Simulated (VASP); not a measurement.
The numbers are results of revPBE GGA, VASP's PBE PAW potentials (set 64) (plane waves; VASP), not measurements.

VASP input:

### KPOINTS
```
Automatic mesh
0
Gamma
8 8 8
0 0 0
```

POSCAR:
```
KF
1
    0.0000000000     2.8293144915     2.8293144915
    2.8293144915     0.0000000000     2.8293144915
    2.8293144915     2.8293144915     0.0000000000
K F
1 1
Direct
  0.0000000000   0.0000000000   0.0000000000
  0.5000000000   0.5000000000   0.5000000000
```

INCAR:
```
SYSTEM = KF
PREC = Accurate
ENCUT = 520
EDIFF = 1E-7
NELM = 100
ALGO = Normal
LREAL = .FALSE.
LASPH = .TRUE.
ISMEAR = 0
SIGMA = 0.05
GGA = RE
LWAVE = .FALSE.
LCHARG = .FALSE.
ISIF = 2
```

POTCAR, in this order: K_sv F (PBE.64 set). Program: vasp_std.

Output

### OUTCAR
```
 ion  position               nearest neighbor table
   1  0.000  0.000  0.000-   2 2.83   2 2.83   2 2.83   2 2.83   2 2.83   2 2.83
   2  0.500  0.500  0.500-   1 2.83   1 2.83   1 2.83   1 2.83   1 2.83   1 2.83
  LATTYP: Found a face centered cubic cell.
 ALAT       =     5.6586289830
 Subroutine PRICEL returns:
 Original cell was already a primitive cell.
 Subroutine GETGRP returns: Found 48 space group operations
The static configuration has the point symmetry O_h .
The dynamic configuration has the point symmetry O_h .
 Subroutine INISYM returns: Found 48 space group operations
 Subroutine IBZKPT returns following result:
 Found     29 irreducible k-points:

 Following reciprocal coordinates:
            Coordinates               Weight
  0.000000  0.000000  0.000000      1.000000
  0.125000  0.000000  0.000000      8.000000
  0.250000  0.000000  0.000000      8.000000
  0.375000  0.000000  0.000000      8.000000
  0.500000  0.000000  0.000000      4.000000
  0.125000  0.125000  0.000000      6.000000
  0.250000  0.125000  0.000000     24.000000
  0.375000  0.125000  0.000000     24.000000
  0.500000  0.125000  0.000000     24.000000
 -0.375000  0.125000  0.000000     24.000000
 -0.250000  0.125000  0.000000     24.000000
 -0.125000  0.125000  0.000000     12.000000
  0.250000  0.250000  0.000000      6.000000
  0.375000  0.250000  0.000000     24.000000
  0.500000  0.250000  0.000000     24.000000
 -0.375000  0.250000  0.000000     24.000000
 -0.250000  0.250000  0.000000     12.000000
  0.375000  0.375000  0.000000      6.000000
  0.500000  0.375000  0.000000     24.000000
 -0.375000  0.375000  0.000000     12.000000
  0.500000  0.500000  0.000000      3.000000
  0.375000  0.250000  0.125000     24.000000
  0.500000  0.250000  0.125000     48.000000
 -0.375000  0.250000  0.125000     24.000000
  0.500000  0.375000  0.125000     24.000000
 -0.375000  0.375000  0.125000     48.000000
 -0.250000  0.375000  0.125000     24.000000
 -0.375000  0.500000  0.125000     12.000000
 -0.250000  0.500000  0.250000      6.000000
   k-points           NKPTS =     29   k-points in BZ     NKDIM =     29   number of bands    NBANDS=     12
   number of dos      NEDOS =    301   number of ions     NIONS =      2
   total plane-waves  NPLWV =  27000
   dimension x,y,z NGX =    30 NGY =   30 NGZ =   30
   dimension x,y,z NGXF=    60 NGYF=   60 NGZF=   60
   ions per type =               1   1
   PREC   = accura    normal or accurate (medium, high low for compatibility)
   ISTART =      0    job   : 0-new  1-cont  2-samecut
   ICHARG =      2    charge: 1-file 2-atom 10-const
   ISPIN  =      1    spin polarized calculation?
   LNONCOLLINEAR =      F non collinear calculations
   LSORBIT =      F    spin-orbit coupling
   INIWAV =      1    electr: 0-lowe 1-rand  2-diag
   ENCUT  =  520.0 eV  38.22 Ry    6.18 a.u.   7.44  7.44  7.44*2*pi/ulx,y,z
   NELM   =    100;   NELMIN=  2; NELMDL= -5     # of ELM steps
   EDIFF  = 0.1E-06   stopping-criterion for ELM
   LREAL  =      F    real-space projection
   NLSPLINE    = F    spline interpolate recip. space projectors
   LMAXMIX     =    2 max onsite mixed and CHGCAR
   VOSKOWN=      0    Vosko Wilk Nusair interpolation
   EDIFFG = 0.1E-05   stopping-criterion for IOM
   NSW    =      0    number of steps for IOM
   NBLOCK =      1;   KBLOCK =      1    inner block; outer block
   IBRION =     -1    ionic relax: 0-MD 1-quasi-New 2-CG
   NFREE  =      0    steps in history (QN), initial steepest desc. (CG)
   ISIF   =      2    stress and relaxation
   ISYM   =      2    0-nonsym 1-usesym 2-fastsym
   TEIN   =    0.0    initial temperature
   TEBEG  =    0.0;   TEEND  =   0.0 temperature during run
   SMASS  =  -3.00    Nose mass-parameter (am)
...
```

### OSZICAR
```
       N       E                     dE             d eps       ncg     rms          rms(c)
DAV:   1     0.114948057298E+03    0.11495E+03   -0.82463E+03   696   0.126E+03
DAV:   2    -0.399193061887E+01   -0.11894E+03   -0.10993E+03   916   0.322E+02
DAV:   3    -0.909767639844E+01   -0.51057E+01   -0.50857E+01   900   0.629E+01
DAV:   4    -0.924631355960E+01   -0.14864E+00   -0.14856E+00  1052   0.921E+00
DAV:   5    -0.924776042538E+01   -0.14469E-02   -0.14469E-02   888   0.106E+00    0.633E+00
DAV:   6    -0.791216672226E+01    0.13356E+01   -0.47292E+00   780   0.170E+01    0.299E+00
DAV:   7    -0.789417922711E+01    0.17987E-01   -0.12905E-01   936   0.304E+00    0.177E+00
DAV:   8    -0.790890352703E+01   -0.14724E-01   -0.80199E-02   768   0.321E+00    0.229E-01
DAV:   9    -0.791310964693E+01   -0.42061E-02   -0.92789E-03   852   0.777E-01    0.140E-01
DAV:  10    -0.791447338160E+01   -0.13637E-02   -0.21445E-03   740   0.438E-01    0.759E-02
DAV:  11    -0.791463571323E+01   -0.16233E-03   -0.83655E-04   772   0.226E-01    0.296E-02
DAV:  12    -0.791462459373E+01    0.11119E-04   -0.13670E-04   860   0.920E-02    0.814E-03
DAV:  13    -0.791462849397E+01   -0.39002E-05   -0.19705E-05   764   0.408E-02    0.338E-03
DAV:  14    -0.791462873460E+01   -0.24063E-06   -0.80322E-07   900   0.875E-03    0.644E-04
DAV:  15    -0.791462877948E+01   -0.44882E-07   -0.84646E-08   616   0.273E-03
   1 F= -.79146288E+01 E0= -.79146288E+01  d E =-.566866E-11
```

OUTCAR:
```
------------------------ aborting loop because EDIFF is reached ----------------------------------------
  FORCE on cell =-STRESS in cart. coord.  units (eV):
  Direction    XX          YY          ZZ          XY          YZ          ZX
  --------------------------------------------------------------------------------------
  Total       -0.3322763     -0.3322763     -0.3322763      0.0000000     -0.0000000      0.0000000
  in kB      -11.7526637    -11.7526637    -11.7526637      0.0000000     -0.0000000      0.0000000
  external PRESSURE =     -11.7526637 kB  Pullay stress =       0.0000000 kB
  volume of cell :       45.30
      direct lattice vectors                 reciprocal lattice vectors
     0.000000000  2.829314491  2.829314491    -0.176721252  0.176721252  0.176721252
     2.829314491  0.000000000  2.829314491     0.176721252 -0.176721252  0.176721252
     2.829314491  2.829314491  0.000000000     0.176721252  0.176721252 -0.176721252
  FREE ENERGIE OF THE ION-ELECTRON SYSTEM (eV)
  ---------------------------------------------------
  free  energy   TOTEN  =        -7.9146287795 eV

  energy  without entropy=       -7.9146287795  energy(sigma->0) =       -7.91462878
```
(Selected blocks of OUTCAR.)

The compound is KF in the rock salt structure. This cell is one point of a volume scan, at 1.06 of the reference volume.
